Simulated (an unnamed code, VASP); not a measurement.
**InAs in two plane-wave programs**

Aim: how closely do two programs agree when they are given the same cell, functional and k mesh? The cell is taken from a series of runs on this material, whose earlier steps may have relaxed, scaled, displaced or heated it; both programs get it as it stands.

Program: the unnamed code. Level of theory: plane waves, with VASP 6.6.1 beside it; HSE06. Results are calculated unless marked as measured.

### Step 1. Starting point

The cell holds 2 atoms: 1 In and 1 As. Its edges and angles: a = 4.359 Å, b = 4.359 Å, c = 24.500 Å, α = 90.0°, β = 90.0°, γ = 120.0°. Vacuum lies along c.

### Step 2. VASP: single point, HSE06

With cell and atoms fixed, the geometry can't cause a difference; cores, projectors, grids and the points listed under the comparison can.

Lines of VASP's logs that name or quote its potential files are left out.

The run reads the wave functions of an earlier VASP run, which isn't shown here.

Input file INCAR:

```
SYSTEM = InAs
PREC = Accurate
ENCUT = 400
EDIFF = 1E-06
NELM = 100
ISMEAR = 0
SIGMA = 0.01
LREAL = .FALSE.
ALGO = Normal
LHFCALC = .TRUE.
AEXX = 0.25
GGA = PE
HFSCREEN = 0.208
LASPH = .TRUE.
NBANDS = 15
PRECFOCK = Fast
LORBIT = 11
LWAVE = .FALSE.
LCHARG = .FALSE.
NCORE = 8
ISIF = 2
LDIPOL = .TRUE.
IDIPOL = 3
DIPOL = 0.5 0.5 0.5
LVHAR = .TRUE.
```

Input file POSCAR:

```
InAs
1.0
    4.3594394178      0.0000000000      0.0000000000
   -2.1797197089      3.7753852821      0.0000000000
    0.0000000000      0.0000000000     24.5000000000
In As
1 1
Direct
    0.3333333333      0.6666666667      0.4864945699
    0.6666666667      0.3333333333      0.5135054301
```

Input file KPOINTS:

```
Automatic mesh
0
Gamma
3 3 1
0 0 0
```

PAW data sets: In_d and As (PBE family, release 64).

The run is started by

```sh
mpirun -np 8 vasp_std
```

Numbers of over 12 decimals in the logs are rounded to 6 here.

The log of the run:

```text
[banner, memory and clock lines left out]
running    8 mpi-ranks, on    1 nodes
 distrk:  each k-point on    8 cores,    1 groups
 distr:  one band on    8 cores,    1 groups

 POSCAR found type information on POSCAR InAs
 POSCAR found :  2 types and       2 ions
|                                                                             |
|           W    W    AA    RRRRR   N    N  II  N    N   GGGG   !!!           |
|           W    W   A  A   R    R  NN   N  II  NN   N  G    G  !!!           |
|           W    W  A    A  R    R  N N  N  II  N N  N  G       !!!           |
|           W WW W  AAAAAA  RRRRR   N  N N  II  N  N N  G  GGG   !            |
|           WW  WW  A    A  R   R   N   NN  II  N   NN  G    G                |
|           W    W  A    A  R    R  N    N  II  N    N   GGGG   !!!           |
|                                                                             |
|     For optimal performance we recommend to set                             |
|       NCORE = 2 up to number-of-cores-per-socket                            |
|     NCORE specifies how many cores store one orbital (NPAR=cpu/NCORE).      |
|     This setting can greatly improve the performance of VASP for DFT.       |
|     The default, NCORE=1 might be grossly inefficient on modern             |
|     multi-core architectures or massively parallel machines. Do your        |
|     Unfortunately you need to use the default for GW and RPA                |
|     calculations (for HF NCORE is supported but not extensively tested      |
|     yet).                                                                   |
|                                                                             |

 LDA part: xc-table for (Slater+PW92), standard interpolation
 found WAVECAR, reading the header
 POSCAR, INCAR and KPOINTS ok, starting setup
 FFT: planning ... GRIDC
 FFT: planning ... GRID_SOFT
 FFT: planning ... GRID
 reading WAVECAR
 the WAVECAR file was read successfully
 initial charge from wavefunction
 entering main loop
       N       E                     dE             d eps       ncg     rms          rms(c)
DAV:   1    -0.806107631344E+01   -0.80611E+01   -0.62438E-01   104   0.846E+00    0.353E+00
DAV:   2    -0.806923788933E+01   -0.81616E-02   -0.44103E-02   126   0.132E+00    0.330E+00
DAV:   3    -0.806773777005E+01    0.15001E-02   -0.33333E-03   142   0.571E-01    0.241E+00
DAV:   4    -0.806721586425E+01    0.52191E-03   -0.73289E-04   118   0.222E-01    0.147E+00
DAV:   5    -0.806709166516E+01    0.12420E-03   -0.21023E-04   126   0.114E-01    0.911E-01
DAV:   6    -0.806705108332E+01    0.40582E-04   -0.37113E-05   126   0.571E-02    0.556E-01
DAV:   7    -0.806703906992E+01    0.12013E-04   -0.12461E-05   111   0.292E-02    0.333E-01
DAV:   8    -0.806703769087E+01    0.13791E-05   -0.41164E-06   118   0.144E-02    0.201E-01
DAV:   9    -0.806703909647E+01   -0.14056E-05   -0.11485E-06    87   0.799E-03    0.120E-01
DAV:  10    -0.806704124649E+01   -0.21500E-05   -0.69961E-07    80   0.586E-03    0.719E-02
DAV:  11    -0.806704370255E+01   -0.24561E-05   -0.37856E-07    87   0.471E-03    0.432E-02
DAV:  12    -0.806704609464E+01   -0.23921E-05   -0.22704E-07    80   0.312E-03    0.259E-02
DAV:  13    -0.806704835098E+01   -0.22563E-05   -0.13366E-07    87   0.257E-03    0.157E-02
DAV:  14    -0.806705035750E+01   -0.20065E-05   -0.91371E-08    80   0.166E-03    0.969E-03
[...]
DAV:  24    -0.806706465501E+01   -0.11639E-05   -0.21382E-08    87   0.389E-04    0.638E-04
DAV:  25    -0.806706581422E+01   -0.11592E-05   -0.19944E-08    80   0.372E-04    0.606E-04
DAV:  26    -0.806706694443E+01   -0.11302E-05   -0.18328E-08    87   0.357E-04    0.578E-04
DAV:  27    -0.806706803855E+01   -0.10941E-05   -0.16725E-08    87   0.339E-04    0.554E-04
DAV:  28    -0.806706909188E+01   -0.10533E-05   -0.15271E-08    87   0.323E-04    0.531E-04
DAV:  29    -0.806707013125E+01   -0.10394E-05   -0.14186E-08    87   0.310E-04    0.509E-04
DAV:  30    -0.806707116823E+01   -0.10370E-05   -0.13392E-08    94   0.301E-04    0.489E-04
DAV:  31    -0.806707216020E+01   -0.99197E-06   -0.12120E-08    87   0.286E-04
   1 F= -.80670722E+01 E0= -.80670722E+01  d E =-.387616E-40
```

OUTCAR, selected parts (step 2):

```text
ion  position               nearest neighbor table
   1  0.333  0.667  0.486-   2 2.60   2 2.60   2 2.60
   2  0.667  0.333  0.514-   1 2.60   1 2.60   1 2.60

  LATTYP: Found a hexagonal cell.
 ALAT       =     4.3594394178
 C/A-ratio  =     5.6199886389

 Subroutine GETGRP returns: Found  6 space group operations
 (whereof  6 operations were pure point group operations)

The static configuration has the point symmetry C_3v.

 Found      3 irreducible k-points:

   k-points           NKPTS =      3   k-points in BZ     NKDIM =      9   number of bands    NBANDS=     15

   dimension x,y,z NGX =    28 NGY =   28 NGZ =  160
   dimension x,y,z NGXF=    56 NGYF=   56 NGZF=  320

   ENCUT  =  400.0 eV  29.40 Ry    5.42 a.u.   7.11  7.11 39.95*2*pi/ulx,y,z

   NELECT =      18.0000    total number of electrons

 k-points in reciprocal lattice and weights: Automatic mesh
   0.00000000  0.00000000  0.00000000       0.111
   0.33333333  0.00000000  0.00000000       0.667
   0.33333333  0.33333333  0.00000000       0.222

  exchange ACFDT corr.  =         0.00000000  see jH, gK, PRB 81, 115126

 dipolmoment           0.000000      0.000000      0.092918 electrons x Angstroem

 average (electrostatic) potential at core
       1 -98.3299       2 -53.4507

 E-fermi :  -4.0163

 k-point     1 :       0.0000    0.0000    0.0000
  band No.  band energies     occupation
    ...
      5     -19.7788      2.00000
      6     -15.4780      2.00000
      7      -6.4909      2.00000
      8      -4.1767      2.00000
      9      -4.1767      2.00000
     10      -2.5989      0.00000
     11      -0.3882      0.00000
     12       0.7015      0.00000
     13       1.3421      0.00000
     14       1.6455      0.00000
    ...

 k-point     2 :       0.3333    0.0000    0.0000
  band No.  band energies     occupation
    ...
      5     -19.7440      2.00000
      6     -14.6920      2.00000
      7      -8.6174      2.00000
      8      -5.2108      2.00000
      9      -4.9950      2.00000
     10      -1.3558      0.00000
     11      -0.4176      0.00000
     12       1.4535      0.00000
     13       1.9843      0.00000
     14       2.4532      0.00000
    ...

 k-point     3 :       0.3333    0.3333    0.0000
  band No.  band energies     occupation
    ...
      5     -19.7374      2.00000
      6     -14.1207      2.00000
      7      -9.4978      2.00000
      8      -6.8472      2.00000
      9      -4.1092      2.00000
     10      -1.7109      0.00000
     11       1.5726      0.00000
     12       2.4945      0.00000
     13       2.7419      0.00000
     14       3.6947      0.00000
    ...

  Total       -0.6605702     -0.6605702     -0.1126786     -0.0000000      0.0000000     -0.0000000
  in kB       -2.6246510     -2.6246510     -0.4477070     -0.0000000      0.0000000     -0.0000000
  external PRESSURE =      -1.8990030 kB  Pullay stress =       0.0000000 kB

  energy-cutoff  :      400.00
  volume of cell :      403.23
      direct lattice vectors                 reciprocal lattice vectors
     4.359439418  0.000000000  0.000000000     0.229387291  0.132436814  0.000000000
    -2.179719709  3.775385282  0.000000000     0.000000000  0.264873629  0.000000000
     0.000000000  0.000000000 24.500000000     0.000000000  0.000000000  0.040816327

 POSITION                                       TOTAL-FORCE (eV/Angst)
 -----------------------------------------------------------------------------------
     -0.00000      2.51692     11.91912        -0.000000     -0.000000      0.149648
      2.17972      1.25846     12.58088         0.000000      0.000000     -0.149648
 -----------------------------------------------------------------------------------
    total drift:                               -0.000001      0.000002     -0.000910

  FREE ENERGIE OF THE ION-ELECTRON SYSTEM (eV)
  ---------------------------------------------------
  free  energy   TOTEN  =        -8.0670721602 eV

  energy  without entropy=       -8.0670721602  energy(sigma->0) =       -8.06707216

 vacuum level on the upper side and lower side of the slab         1.744         0.722

 total charge
# of ion       s       p       d       tot
------------------------------------------
    1        0.899   0.648   9.886  11.433
    2        1.247   1.547   0.018   2.812
--------------------------------------------------
tot          2.146   2.195   9.904  14.245
```

The k-mesh is coarse for exact exchange; levels may shift by about 0.1 eV on a finer one.

(Part 1 of 2 ends here.)

[Lines on the potential files, build, host, timing and source positions are cut from VASP's logs without a mark.]

[Logs are printed without paths, hosts, clocks, repeated set-up lines and the standing remarks that a program may print on its own settings, such as how far it seeks lower states.]

[Hosts, paths, dates, database ids (printed as entryN), source tags and the programs' standing remarks are cut or masked in the printed files.]

[VASP runs that did not converge can be left out without a line of their own.]
